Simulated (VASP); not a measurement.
Energy against volume of TlBr (CsCl type). Level of theory: vdW-DF-cx, VASP's PBE PAW potentials (set 64) (plane waves; VASP 6.6.1). Settings: 520 eV cut-off, 7×7×7 Γ-centred mesh, Gaussian smearing of 0.050 eV, potentials Tl_d Br.

```
V (Å³/atom)  E (eV/atom)
-----------  -----------
29.452          -0.41681
30.363          -0.41917
31.274          -0.41702
32.184          -0.41111
```

Q: Fit these four points and predict the energy of the run at 28.541 Å³/atom.

A: A cubic in V^(−2/3), the third-order Birch-Murnaghan form, passes through the four points with V0 = 30.36 Å³/atom and B0 = 26 GPa, and gives -0.4091 eV/atom there. The run gave -0.4090 eV/atom, +0.0 meV/atom from the fit; all five points give B0 = 26 GPa.

The compound is TlBr in the CsCl type structure. It was relaxed first.
